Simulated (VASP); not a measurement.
Method: PBE GGA, VASP's PBE PAW potentials (set 64) (plane waves; VASP).

A VASP calculation is set up with these files.

POSCAR:
```
GaP(110) slab
1
    5.5049167796     0.0000000000     0.0000000000
    0.0000000000     3.8925640277     0.0000000000
   -0.0000000000    -0.0000000000    26.8288391829
Ga P
6 6
Direct
  0.0000000000   0.0000000000   0.6813610000
  0.5000000000   0.5000000000   0.6088170000
  0.0000000000   0.0000000000   0.5362720000
  0.5000000000   0.5000000000   0.4637280000
  1.0000000000   0.0000000000   0.3911830000
  0.5000000000   0.5000000000   0.3186390000
  0.2500000000   0.0000000000   0.6088170000
  0.7500000000   0.5000000000   0.6813610000
  0.2500000000   0.0000000000   0.4637280000
  0.7500000000   0.5000000000   0.5362720000
  0.2500000000   0.0000000000   0.3186390000
  0.7500000000   0.5000000000   0.3911830000
```

**KPOINTS**
```
Automatic mesh
0
Gamma
4 5 1
0 0 0
```

INCAR:
```
! general
SYSTEM  = GaP(110) slab
PREC    = Normal
ENCUT   = 400   ! plane-wave cut-off (eV)
LREAL   = .FALSE.
LASPH   = .TRUE.

! electronic loop
EDIFF   = 1E-5   ! SCF stop (eV)
NELM    = 100
NELMIN  = 4
ALGO    = Normal
LMAXMIX = 4   ! l cut-off of mixed one-centre charges

! smearing
ISMEAR  = 0   ! Gaussian
SIGMA   = 0.05

! functional
GGA     = PE   ! PBE

! ions
IBRION  = 2
NSW     = 50   ! most ionic steps
ISIF    = 2
EDIFFG  = -0.03

! output
LWAVE   = .TRUE.
LCHARG  = .FALSE.

! other
LDIPOL  = .TRUE.
IDIPOL  = 3
DIPOL   = 0.5 0.5 0.5
```

POTCAR, in this order: Ga_d P (PBE.64 set). Program: vasp_std.

The resulting files:

**OUTCAR**
```
 ion  position               nearest neighbor table
   1  0.000  0.000  0.681-   7 2.38   8 2.38   8 2.38
   2  0.500  0.500  0.609-   8 2.38   7 2.38   7 2.38  10 2.38
   3  0.000  0.000  0.536-   9 2.38  10 2.38  10 2.38   7 2.38
   4  0.500  0.500  0.464-  10 2.38   9 2.38   9 2.38  12 2.38
   5  0.000  0.000  0.391-  11 2.38  12 2.38  12 2.38   9 2.38
   6  0.500  0.500  0.319-  12 2.38  11 2.38  11 2.38
   7  0.250  0.000  0.609-   1 2.38   2 2.38   2 2.38   3 2.38
   8  0.750  0.500  0.681-   2 2.38   1 2.38   1 2.38
   9  0.250  0.000  0.464-   3 2.38   4 2.38   4 2.38   5 2.38
  10  0.750  0.500  0.536-   4 2.38   3 2.38   3 2.38   2 2.38
  11  0.250  0.000  0.319-   5 2.38   6 2.38   6 2.38
  12  0.750  0.500  0.391-   6 2.38   5 2.38   5 2.38   4 2.38
  LATTYP: Found a simple orthorhombic cell.
 ALAT       =     3.8925640277
 B/A-ratio  =     1.4142135468
 C/A-ratio  =     6.8923308626
 Subroutine PRICEL returns:
 Original cell was already a primitive cell.
 Subroutine GETGRP returns: Found  4 space group operations
The static configuration has the point symmetry C_1h.
 The point group associated with its full space group is C_2v.
The dynamic configuration has the point symmetry C_1h.
 Subroutine INISYM returns: Found  4 space group operations
 Subroutine IBZKPT returns following result:
 Found      9 irreducible k-points:

 Following reciprocal coordinates:
            Coordinates               Weight
  0.000000  0.000000  0.000000      1.000000
  0.250000  0.000000  0.000000      2.000000
  0.500000  0.000000  0.000000      1.000000
  0.000000  0.200000  0.000000      2.000000
  0.250000  0.200000  0.000000      4.000000
  0.500000  0.200000  0.000000      2.000000
  0.000000  0.400000  0.000000      2.000000
  0.250000  0.400000  0.000000      4.000000
  0.500000  0.400000  0.000000      2.000000
   k-points           NKPTS =      9   k-points in BZ     NKDIM =      9   number of bands    NBANDS=     64
   number of dos      NEDOS =    301   number of ions     NIONS =     12
...
```

OSZICAR:
```
...
DAV:   6    -0.526753027823E+02   -0.44923E-04   -0.69042E-04  1448   0.268E-01    0.372E-02
DAV:   7    -0.526753008491E+02    0.19332E-05   -0.81782E-05  1256   0.115E-01
   6 F= -.52675301E+02 E0= -.52675301E+02  d E =-.474921E-01
       N       E                     dE             d eps       ncg     rms          rms(c)
DAV:   1    -0.526752451011E+02    0.57681E-04   -0.56772E-02  1392   0.930E-01    0.489E-02
DAV:   2    -0.526754177014E+02   -0.17260E-03   -0.18482E-03  1568   0.231E-01    0.180E-02
DAV:   3    -0.526754261494E+02   -0.84480E-05   -0.13555E-04  1496   0.802E-02    0.130E-02
DAV:   4    -0.526754250981E+02    0.10512E-05   -0.10548E-05   760   0.559E-02
   7 F= -.52675425E+02 E0= -.52675425E+02  d E =-.476163E-01
       N       E                     dE             d eps       ncg     rms          rms(c)
DAV:   1    -0.526773166917E+02   -0.18905E-02   -0.61252E+00  1384   0.989E+00    0.347E-01
DAV:   2    -0.526958249387E+02   -0.18508E-01   -0.19280E-01  1616   0.226E+00    0.146E-01
DAV:   3    -0.526962845422E+02   -0.45960E-03   -0.70852E-03  1616   0.553E-01    0.119E-01
DAV:   4    -0.526962289185E+02    0.55624E-04   -0.58208E-04  1536   0.503E-01    0.649E-02
DAV:   5    -0.526962466745E+02   -0.17756E-04   -0.37246E-04  1608   0.197E-01    0.170E-02
DAV:   6    -0.526962516318E+02   -0.49573E-05   -0.66489E-05  1336   0.641E-02
   8 F= -.52696252E+02 E0= -.52696252E+02  d E =-.208265E-01
       N       E                     dE             d eps       ncg     rms          rms(c)
DAV:   1    -0.526882915516E+02    0.79551E-02   -0.48071E+00  1400   0.875E+00    0.311E-01
DAV:   2    -0.527025528458E+02   -0.14261E-01   -0.14857E-01  1616   0.198E+00    0.127E-01
DAV:   3    -0.527029082614E+02   -0.35542E-03   -0.54767E-03  1656   0.497E-01    0.104E-01
DAV:   4    -0.527028739581E+02    0.34303E-04   -0.47967E-04  1528   0.457E-01    0.566E-02
DAV:   5    -0.527028896129E+02   -0.15655E-04   -0.29284E-04  1608   0.183E-01    0.146E-02
DAV:   6    -0.527028934941E+02   -0.38813E-05   -0.55968E-05  1288   0.627E-02
   9 F= -.52702893E+02 E0= -.52702893E+02  d E =-.274684E-01
       N       E                     dE             d eps       ncg     rms          rms(c)
DAV:   1    -0.526864977099E+02    0.16392E-01   -0.85613E+00  1400   0.116E+01    0.377E-01
DAV:   2    -0.527134445995E+02   -0.26947E-01   -0.27671E-01  1632   0.289E+00    0.123E-01
DAV:   3    -0.527143317104E+02   -0.88711E-03   -0.12014E-02  1560   0.950E-01    0.838E-02
DAV:   4    -0.527143534979E+02   -0.21787E-04   -0.12281E-03  1528   0.581E-01    0.533E-02
DAV:   5    -0.527143860946E+02   -0.32597E-04   -0.60675E-04  1560   0.270E-01    0.148E-02
DAV:   6    -0.527144094921E+02   -0.23398E-04   -0.19868E-04  1400   0.820E-02    0.108E-02
DAV:   7    -0.527144117580E+02   -0.22660E-05   -0.85266E-06   752   0.368E-02
  10 F= -.52714412E+02 E0= -.52714412E+02  d E =-.115183E-01
       N       E                     dE             d eps       ncg     rms          rms(c)
DAV:   1    -0.527138083780E+02    0.60111E-03   -0.51677E-01  1424   0.280E+00    0.926E-02
DAV:   2    -0.527149906497E+02   -0.11823E-02   -0.12088E-02  1632   0.580E-01    0.283E-02
DAV:   3    -0.527150355560E+02   -0.44906E-04   -0.56779E-04  1584   0.193E-01    0.203E-02
DAV:   4    -0.527150369498E+02   -0.13938E-05   -0.48454E-05  1048   0.144E-01
  11 F= -.52715037E+02 E0= -.52715037E+02  d E =-.121435E-01
       N       E                     dE             d eps       ncg     rms          rms(c)
DAV:   1    -0.527103131581E+02    0.47224E-02   -0.15214E+00  1224   0.495E+00    0.228E-01
DAV:   2    -0.527182321045E+02   -0.79189E-02   -0.83927E-02  1768   0.150E+00    0.975E-02
DAV:   3    -0.527182063907E+02    0.25714E-04   -0.26233E-03  1440   0.345E-01    0.686E-02
DAV:   4    -0.527181500677E+02    0.56323E-04   -0.35223E-04  1544   0.246E-01    0.402E-02
DAV:   5    -0.527181497988E+02    0.26896E-06   -0.15864E-04  1552   0.195E-01    0.114E-02
DAV:   6    -0.527181585435E+02   -0.87448E-05   -0.58352E-05  1192   0.578E-02
  12 F= -.52718159E+02 E0= -.52718159E+02  d E =-.312159E-02
       N       E                     dE             d eps       ncg     rms          rms(c)
DAV:   1    -0.527181466472E+02    0.31515E-05   -0.34139E-03  1256   0.234E-01    0.708E-03
DAV:   2    -0.527181644367E+02   -0.17789E-04   -0.17193E-04  1568   0.673E-02    0.859E-03
DAV:   3    -0.527181651202E+02   -0.68347E-06   -0.66480E-06   712   0.186E-02    0.695E-03
DAV:   4    -0.527181663325E+02   -0.12123E-05   -0.24705E-06   744   0.412E-02
  13 F= -.52718166E+02 E0= -.52718166E+02  d E =-.312938E-02
       N       E                     dE             d eps       ncg     rms          rms(c)
DAV:   1    -0.527177987456E+02    0.36637E-03   -0.45486E-01  1424   0.271E+00    0.964E-02
DAV:   2    -0.527190305820E+02   -0.12318E-02   -0.12714E-02  1560   0.563E-01    0.340E-02
DAV:   3    -0.527190659952E+02   -0.35413E-04   -0.53532E-04  1720   0.157E-01    0.260E-02
DAV:   4    -0.527190639989E+02    0.19963E-05   -0.43476E-05  1120   0.689E-02
  14 F= -.52719064E+02 E0= -.52719064E+02  d E =-.897666E-03
       N       E                     dE             d eps       ncg     rms          rms(c)
DAV:   1    -0.527190890028E+02   -0.23008E-04   -0.38369E-02  1424   0.793E-01    0.318E-02
DAV:   2    -0.527191930819E+02   -0.10408E-03   -0.10847E-03  1632   0.168E-01    0.113E-02
DAV:   3    -0.527191958177E+02   -0.27358E-05   -0.37787E-05   952   0.581E-02    0.578E-03
DAV:   4    -0.527191968589E+02   -0.10411E-05   -0.86600E-06   760   0.358E-02
  15 F= -.52719197E+02 E0= -.52719197E+02  d E =-.103053E-02
       N       E                     dE             d eps       ncg     rms          rms(c)
DAV:   1    -0.527188622014E+02    0.33362E-03   -0.15265E-01  1416   0.157E+00    0.561E-02
DAV:   2    -0.527192695782E+02   -0.40738E-03   -0.42079E-03  1576   0.324E-01    0.200E-02
DAV:   3    -0.527192819573E+02   -0.12379E-04   -0.18274E-04  1568   0.996E-02    0.150E-02
DAV:   4    -0.527192818172E+02    0.14009E-06   -0.14128E-05   776   0.468E-02
  16 F= -.52719282E+02 E0= -.52719282E+02  d E =-.111548E-02
       N       E                     dE             d eps       ncg     rms          rms(c)
DAV:   1    -0.527191762672E+02    0.10569E-03   -0.35401E-02  1432   0.755E-01    0.259E-02
DAV:   2    -0.527192690803E+02   -0.92813E-04   -0.96055E-04  1552   0.155E-01    0.110E-02
DAV:   3    -0.527192711397E+02   -0.20594E-05   -0.39547E-05  1008   0.509E-02    0.820E-03
DAV:   4    -0.527192710926E+02    0.47074E-07   -0.68221E-06   664   0.330E-02
  17 F= -.52719271E+02 E0= -.52719271E+02  d E =-.110476E-02
       N       E                     dE             d eps       ncg     rms          rms(c)
DAV:   1    -0.527192534585E+02    0.17681E-04   -0.12031E-02  1432   0.441E-01    0.158E-02
DAV:   2    -0.527192844087E+02   -0.30950E-04   -0.32255E-04  1560   0.918E-02    0.590E-03
DAV:   3    -0.527192850423E+02   -0.63365E-06   -0.11968E-05   672   0.302E-02    0.401E-03
DAV:   4    -0.527192851647E+02   -0.12237E-06   -0.29309E-06   664   0.177E-02
  18 F= -.52719285E+02 E0= -.52719285E+02  d E =-.111883E-02
       N       E                     dE             d eps       ncg     rms          rms(c)
DAV:   1    -0.527184265106E+02    0.85853E-03   -0.25154E-01  1232   0.200E+00    0.877E-02
DAV:   2    -0.527196154847E+02   -0.11890E-02   -0.12603E-02  1640   0.587E-01    0.374E-02
DAV:   3    -0.527196390215E+02   -0.23537E-04   -0.67033E-04  1480   0.158E-01    0.266E-02
DAV:   4    -0.527196348854E+02    0.41361E-05   -0.72073E-05  1352   0.118E-01
  19 F= -.52719635E+02 E0= -.52719635E+02  d E =-.349721E-03
```

File OUTCAR:
```
------------------------ aborting loop because EDIFF is reached ----------------------------------------
  FORCE on cell =-STRESS in cart. coord.  units (eV):
  Direction    XX          YY          ZZ          XY          YZ          ZX
  --------------------------------------------------------------------------------------
  Total       -1.1457252     -2.1974569     -0.5732598      0.0000000      0.0000000      0.0000000
  in kB       -3.1930275     -6.1241039     -1.5976206      0.0000000      0.0000000      0.0000000
  external PRESSURE =      -3.6382506 kB  Pullay stress =       0.0000000 kB
  volume of cell :      574.89
      direct lattice vectors                 reciprocal lattice vectors
     5.504916780  0.000000000  0.000000000     0.181655789  0.000000000  0.000000000
     0.000000000  3.892564028  0.000000000     0.000000000  0.256900077  0.000000000
     0.000000000  0.000000000 26.828839183     0.000000000  0.000000000  0.037273323
 POSITION                                       TOTAL-FORCE (eV/Angst)
 -----------------------------------------------------------------------------------
      5.20762      0.00000     17.86357         0.014569      0.000000     -0.010552
      2.85404      1.94628     16.43145        -0.020764      0.000000     -0.017090
      0.08586      0.00000     14.34794        -0.018733      0.000000      0.012179
      2.83831      1.94628     12.48090        -0.018733      0.000000     -0.012179
      0.10158      0.00000     10.39739        -0.020764      0.000000      0.017090
      2.45516      1.94628      8.96527         0.014569      0.000000      0.010552
      1.47381      0.00000     16.31646         0.001644      0.000000      0.016549
      4.06663      1.94628     18.49877         0.011909      0.000000     -0.007485
      1.45056      0.00000     12.40284         0.011375      0.000000     -0.003351
      4.20302      1.94628     14.42600         0.011375      0.000000      0.003351
      1.31417      0.00000      8.33007         0.011909      0.000000      0.007485
      4.22627      1.94628     10.51238         0.001644      0.000000     -0.016549
 -----------------------------------------------------------------------------------
    total drift:                               -0.017335      0.000000     -0.000048
  FREE ENERGIE OF THE ION-ELECTRON SYSTEM (eV)
  ---------------------------------------------------
  free  energy   TOTEN  =       -52.7196348854 eV

  energy  without entropy=      -52.7196348854  energy(sigma->0) =      -52.71963489

 reached required accuracy - stopping structural energy minimisation
```
(Selected blocks of OUTCAR.)

### CONTCAR
```
GaP(110) slab
   1.00000000000000
     5.5049167796000003    0.0000000000000000    0.0000000000000000
     0.0000000000000000    3.8925640277000002    0.0000000000000000
     0.0000000000000000    0.0000000000000000   26.8288391829000012
  Ga              P
     6     6
Direct
     0.9459934477326868    0.0000000000000000    0.6658347628627992
     0.5184530410814283    0.5000000000000000    0.6124548080906658
     0.0155962266615436    0.0000000000000000    0.5347955438560524
     0.5155962266615435    0.5000000000000000    0.4652044561439473
     0.0184530410814283    0.0000000000000000    0.3875451919093342
     0.4459934477326868    0.5000000000000000    0.3341652371372011
     0.2677265335121439    0.0000000000000000    0.6081685153124489
     0.7387273672079190    0.5000000000000000    0.6895105448993351
     0.2635033838042786    0.0000000000000000    0.4622950880509081
     0.7635033838042786    0.5000000000000000    0.5377049119490916
     0.2387273672079187    0.0000000000000000    0.3104894551006652
     0.7677265335121441    0.5000000000000000    0.3918314846875511
```

**OUTCAR**
```
 val. band max:       -1.1099038278   @ k =   0.0000   0.0000   0.0000

 cond. band min:       0.1415398966   @ k =   0.0000   0.4000   0.0000


 Fermi energy:        -0.8582679885

 k-point     1 :       0.0000    0.0000    0.0000
  band No.  band energies     occupation
      1     -15.8292      2.00000
      2     -15.8290      2.00000
      3     -15.7364      2.00000
      4     -15.7353      2.00000
      5     -15.6876      2.00000
      6     -15.6875      2.00000
      7     -15.6768      2.00000
      8     -15.6730      2.00000
      9     -15.6505      2.00000
     10     -15.6223      2.00000
     11     -15.6223      2.00000
     12     -15.6154      2.00000
     13     -15.5929      2.00000
     14     -15.5675      2.00000
     15     -15.5664      2.00000
     16     -15.5520      2.00000
     17     -15.5443      2.00000
     18     -15.5391      2.00000
     19     -15.5169      2.00000
     20     -15.5160      2.00000
     21     -15.5131      2.00000
     22     -15.5070      2.00000
     23     -15.5064      2.00000
     24     -15.4947      2.00000
     25     -15.4936      2.00000
     26     -15.4872      2.00000
     27     -15.4626      2.00000
     28     -15.4602      2.00000
     29     -15.4528      2.00000
     30     -15.4512      2.00000
     31     -13.1342      2.00000
     32     -12.6109      2.00000
     33     -11.7533      2.00000
     34     -10.9637      2.00000
     35     -10.5272      2.00000
     36     -10.4534      2.00000
     37      -7.5619      2.00000
     38      -7.1459      2.00000
     39      -6.2708      2.00000
     40      -5.4204      2.00000
     41      -4.3906      2.00000
     42      -4.3044      2.00000
     43      -4.2887      2.00000
     44      -3.5401      2.00000
     45      -3.4903      2.00000
     46      -3.1107      2.00000
     47      -2.7909      2.00000
     48      -2.6411      2.00000
     49      -2.4735      2.00000
     50      -1.8049      2.00000
     51      -1.5164      2.00000
...
```

The cell is a thin slab with vacuum, built from GaP (zinc blende): (110) face.
